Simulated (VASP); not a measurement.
Input:

```
Mg2Sn
1.0
    0.00000     3.27028     3.27028
    3.37143     0.00000     3.27028
    3.37143     3.27028     0.00000
Mg Sn
2 1
Cartesian
  1.68571   1.63514   1.63514
  5.05714   4.90542   4.90542
  6.74285   3.27028   3.27028
```

Computed with PBEsol GGA, VASP's PBE PAW potentials (set 64) (plane waves; VASP 6.6.1). Run with 480 eV cut-off, 8×8×8 Γ-centred mesh, first-order Methfessel-Paxton smearing of 0.10 eV, potentials Mg Sn_d.

Question: Give the stress tensor in GPa (positive for a compressed cell).

Answer: 
```
1.85  0.00  0.00
0.00  3.56  0.00
0.00  0.00  3.56
```
The pressure is its mean diagonal, 2.99 GPa.

The compound is Mg2Sn in the antifluorite structure. This cell was strained or had an atom moved on purpose.
